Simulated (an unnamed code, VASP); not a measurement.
Two plane-wave programs on NaAlNi

The input POSCAR:

```
NaAlNi
1.0
    1.5974730000      2.7669010000      0.0000000000
   -1.5974730000      2.7669010000      0.0000000000
    0.0000000000      0.0000000000     10.4482800000
Al Na Ni
2 2 2
Direct
    0.0000000000      0.0000000000      0.0000400000
    0.0000000000      0.0000000000      0.5000400000
    0.3333000000      0.3334000000      0.2466000000
    0.6666000000      0.6667000000      0.7466000000
    0.6667000000      0.6666000000      0.0980000000
    0.3334000000      0.3333000000      0.5980000000
```

Contents of INCAR.step1:

```
PREC = Accurate
ENCUT = 520
ISMEAR = -1
SIGMA = 0.1
LREAL = False
LASPH = True
NELM = 80
NBANDS = 29
GGA = PE
ALGO = Normal
EDIFF = 1E-4
LWAVE = True
LCHARG = False
```

Contents of INCAR.step2:

```
PREC = Accurate
ENCUT = 520
EDIFF = 1E-6
ISMEAR = -1
SIGMA = 0.1
LREAL = False
LASPH = True
NELM = 80
ALGO = Normal
ISIF = 2
LWAVE = False
LCHARG = False
METAGGA = R2SCAN
LMIXTAU = True
NBANDS = 29
ISTART = 1
```

File KPOINTS:

```
Automatic mesh
0
Gamma
  12 12 4
```

Input for the unnamed code:

```yaml
crystal:
  lattice:
    - [1.597473, 2.766901, 0.0]
    - [-1.597473, 2.766901, 0.0]
    - [0.0, 0.0, 10.44828]
  atoms:
    - { symbol: Al, position: [0.0, 0.0, 4.0e-05] }
    - { symbol: Al, position: [0.0, 0.0, 0.50004] }
    - { symbol: Na, position: [0.3333, 0.3334, 0.2466] }
    - { symbol: Na, position: [0.6666, 0.6667, 0.7466] }
    - { symbol: Ni, position: [0.6667, 0.6666, 0.098] }
    - { symbol: Ni, position: [0.3334, 0.3333, 0.598] }
  symmetry: { tolerance: 0.0003 }
kpoints:
  mp_grid: { grid: [12, 12, 4], shift: [0, 0, 0] }
  band_path:
    path:
      - [0.0, 0.0, 0.0]
      - [0.49999992, -3.1e-07, 0.0]
      - [0.66666636, 0.33333287, 0.0]
      - [0.0, 0.0, 0.0]
      - [0.0, 0.0, 0.5]
      - [0.49999992, -3.1e-07, 0.5]
      - [0.66666636, 0.33333287, 0.5]
      - [0.0, 0.0, 0.5]
      - [0.49999992, -3.1e-07, 0.5]
      - [0.49999992, -3.1e-07, 0.0]
      - [0.66666636, 0.33333287, 0.5]
    npoints: 6
magnetization:
  spin_polarized: false
scf:
  occupations: { method: fermi_dirac }
  lower_state_search: "off"
  max_iter: 200
hamiltonian:
  pseudopotentials: { kind: paw }
  xc: r2scan
basis:
  ecutwfc: 500
  fft_grid_basis: typed
output:
  forces: true
  stress: true
  eigenvalues: true
  bader: true
  populations: true
  elf: true
  write_potential: true
  volumetric_format: npy
  dos:
    e_range: [-12, 8]
    de: 0.05
    projected: { site_lists: { Al: [Al], Na: [Na], Ni: [Ni] } }
checkpoint:
  read: saved_state
```

Alike in both runs: task single point; functional r2SCAN; k mesh 12 × 12 × 4; no spin polarisation.

|  | VASP | unnamed code |
| --- | --- | --- |
| version | VASP 6.6.1 | unnamed code |
| potentials or method | VASP PAW PBE potentials, release 64 (Al, Na_pv, Ni) | PAW plane waves |
| plane-wave cutoff (eV) | 520 | 500 |
| occupations | fermi-dirac, width 0.1 eV | fermi-dirac |
| valence electrons in the cell | 40 | 60 |

The unnamed code gave:

```
pressure (GPa)                                  : 24.2
largest component of the traceless stress (GPa) : 0.25
rms of the force components (eV/Å)              : 1.141
```

**Question.** What did VASP give for the same quantities?

**Answer.** Pressure (GPa): 24.1; largest component of the traceless stress (GPa): 0.27; rms of the force components (eV/Å): 1.137.

Atom by atom the forces differ by 0.013 eV/Å (rms over components). The two sets of potentials don't hold the same shells in valence. The unnamed code warned: «structure_snapped_to_symmetry».

Caveats: so large a pressure means that the cell lies far from this level's equilibrium, or that cutoff or potentials fall short (VASP); the potentials were made for another functional, which shifts forces and pressure (VASP). Spin polarisation is off, so any magnetic state and its effect on volume and gap are missing.
